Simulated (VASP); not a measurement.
The system is TiSn.

```xyz
8
Lattice="7.2500 0.0000 0.0000 0.0000 4.0300 0.0000 0.0000 0.0000 5.5300" Properties=species:S:1:pos:R:3 pbc="T T T"
Ti    2.3200    3.0225    3.4286
Ti    4.9300    1.0075    2.1014
Ti    1.3050    1.0075    0.6636
Ti    5.9450    3.0225    4.8664
Sn    6.9890    3.0225    2.1567
Sn    0.2610    1.0075    3.3733
Sn    3.3640    3.0225    0.6083
Sn    3.8860    1.0075    4.9217
```

The cell was built by a generator and needn't be a form met in nature.

* Program: VASP 6.6.1
* Task: relaxation of cell and atoms
* Functional: PBE
* Potentials or basis: VASP PAW PBE potentials, release 64 (Ti_sv, Sn_d)
* Cutoff: 520 eV
* k mesh: 3 × 4 × 3
* Occupations: gaussian, width 0.15 eV
* Spin: no spin polarisation

At the start: pressure 10.9 GPa; volume 20.20 Å³/atom.

Q: Where does the relaxation end?

A: Over 16 steps the energy falls by 591.0 meV/atom and the volume is 20.63 Å³/atom (+2.1 %); space group Pnma (No. 62, to 0.05 Å).

Step by step:
```tsv
step	energy change (eV)	largest force (eV/Å)	pressure (GPa)	volume (Å³)
1	0.0000	6.8740	10.92	161.57
2	-3.0246	0.9624	-9.59	194.52
3	-3.7216	1.1450	-4.12	181.68
4	-3.7056	0.9159	-7.08	183.09
5	-3.7134	1.0496	-6.90	182.28
6	-4.3682	0.9838	1.75	163.09
7	-4.3689	0.9538	0.82	163.87
8	-4.5935	0.4837	1.20	162.44
9	-4.6238	0.2794	1.52	161.70
10	-4.6757	0.1827	-0.92	165.96
11	-4.6764	0.1714	-1.20	166.22
12	-4.7022	0.2259	-0.37	164.80
13	-4.7042	0.2563	0.07	164.21
14	-4.7194	0.1336	0.22	163.81
15	-4.7230	0.0791	0.44	163.49
16	-4.7279	0.0749	-0.12	165.02
```

Final structure:
```yaml
crystal:
  lattice:
    - [7.02208, 0.00000, 0.00000]
    - [0.00000, 4.23237, 0.00000]
    - [0.00000, 0.00000, 5.55261]
  atoms:
    - { symbol: Ti, position: [0.32152, 0.75000, 0.64930] }
    - { symbol: Ti, position: [0.67848, 0.25000, 0.35070] }
    - { symbol: Ti, position: [0.17848, 0.25000, 0.14930] }
    - { symbol: Ti, position: [0.82152, 0.75000, 0.85070] }
    - { symbol: Sn, position: [0.94334, 0.75000, 0.32656] }
    - { symbol: Sn, position: [0.05666, 0.25000, 0.67344] }
    - { symbol: Sn, position: [0.44334, 0.75000, 0.17344] }
    - { symbol: Sn, position: [0.55666, 0.25000, 0.82656] }
```

Caveat: the k mesh is coarse (spacing up to 0.39 Å⁻¹), so the values aren't converged.

Run time: the PBE cell relaxation behind this (8 atoms in its input) needed 28 min (wall time) on one MPI rank of Intel Xeon Platinum 8488C (Sapphire Rapids). Command: `mpirun -np 1 vasp_std > vasp.out`. The host was shared with other jobs.
